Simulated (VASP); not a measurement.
Input of a VASP 6.6.1 run:

File INCAR:

```
SYSTEM = PbSeS
PREC = Accurate
ENCUT = 520
EDIFF = 1E-6
ISMEAR = 0
SIGMA = 0.01
LREAL = .FALSE.
LASPH = .TRUE.
NELM = 100
ALGO = Fast
ISIF = 2
LWAVE = .FALSE.
LCHARG = .FALSE.
LDIPOL = .TRUE.
IDIPOL = 3
DIPOL = 0.5 0.5 0.500
GGA = PE
IVDW = 12
NBANDS = 20
```

The input KPOINTS:

```
Automatic mesh
0
G
  12 12 1
  0 0 0
```

Contents of POSCAR:

```
PbSeS
1.0
    3.8827518436      0.0000000000      0.0000000000
   -1.9413759218      3.3625617331      0.0000000000
    0.0000000000      0.0000000000     32.0000000000
Pb S Se
1 1 1
Direct
    0.0000000000      0.0000000000      0.5016894329
    0.3333333333      0.6666666667      0.5496163446
    0.6666666667      0.3333333333      0.4486942226
```

Potentials or basis: VASP PAW PBE potentials, release 64 (Pb_d, S, Se).

Run with:

```bash
$ cat potpaw_PBE.64/Pb_d/POTCAR potpaw_PBE.64/S/POTCAR potpaw_PBE.64/Se/POTCAR > POTCAR
$ mpirun -np 1 vasp_std > vasp.out
```

What does it give for the band gap on the k mesh?

0.20 eV, indirect (least direct gap 0.56 eV).

Predict the dispersion energy per atom.

-0.233 eV.

Forces in eV/Å, atoms in the order of the input:
```
Pb   0.000  0.000  0.014
S    0.000  0.000 -0.004
Se   0.000  0.000 -0.010
```

Caveat: spin-orbit coupling is left out, which as a rule narrows the gap of such compounds by several tenths of an eV.

Run time: the PBE+D3(BJ) single point behind this (3 atoms in its input) took 2.6 min of wall time on one MPI rank of Intel Xeon 6975P-C (Granite Rapids). The host was shared with other jobs.
